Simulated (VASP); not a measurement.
Level of theory: PBE GGA, VASP's PBE PAW potentials (set 64) (plane waves; VASP).

The input files of a VASP run:

### POSCAR
```
ZrN
1
    0.0000000000     2.2698054014     2.2698054014
    2.2698054014     0.0000000000     2.2698054014
    2.2698054014     2.2698054014     0.0000000000
Zr N
1 1
Direct
  0.0000000000   0.0000000000   0.0000000000
  0.5000000000   0.5000000000   0.5000000000
```

KPOINTS:
```
K-points
0
Gamma
 14 14 14
0 0 0
```

INCAR:
```
SYSTEM = ZrN
PREC = Accurate; ENCUT = 620; LREAL = .FALSE.
LASPH = .TRUE.
EDIFF = 1E-6; NELM = 100; ALGO = Normal
LMAXMIX = 4
ISMEAR = 1; SIGMA = 0.1
GGA = PE
IBRION = 2; NSW = 40; ISIF = 3
EDIFFG = -0.02; PSTRESS = 200
LWAVE = .FALSE.; LCHARG = .FALSE.
```

POTCAR, in this order: Zr_sv N (PBE.64 set). Program: vasp_std.

Energy and stress use the plane-wave basis of the starting cell.

Predict the energy per atom (σ→0), volume per atom, band gap (on the k-mesh).

The energy per atom (σ→0) is -10.136 eV/atom. The band gap (on the k-mesh) is none (metal, semimetal or under 0.01 eV) and the volume per atom is 11.32 Å³/atom.

OSZICAR:
```
...
       N       E                     dE             d eps       ncg     rms          rms(c)
DAV:   1    -0.202730077974E+02    0.21590E-02   -0.22279E-03  2524   0.573E-01    0.113E-01
DAV:   2    -0.202729552746E+02    0.52523E-04   -0.12912E-04  2580   0.144E-01    0.346E-02
DAV:   3    -0.202729443958E+02    0.10879E-04   -0.68001E-05  3640   0.780E-02    0.145E-02
DAV:   4    -0.202729461308E+02   -0.17350E-05   -0.11750E-06  2296   0.143E-02    0.798E-03
DAV:   5    -0.202729480844E+02   -0.19536E-05   -0.90844E-07  1720   0.656E-03    0.288E-03
DAV:   6    -0.202729488758E+02   -0.79145E-06   -0.33550E-07  1280   0.511E-03
   4 F= -.17445831E+02 E0= -.17445516E+02  d E =-.239450E-01
```

The compound is ZrN in the rock salt structure. This run relaxes it under an external pressure of 20 GPa. Symmetry was kept, so distortions that lower it aren't found. The electron count is odd and the run is not spin-polarised, which forces a metal.
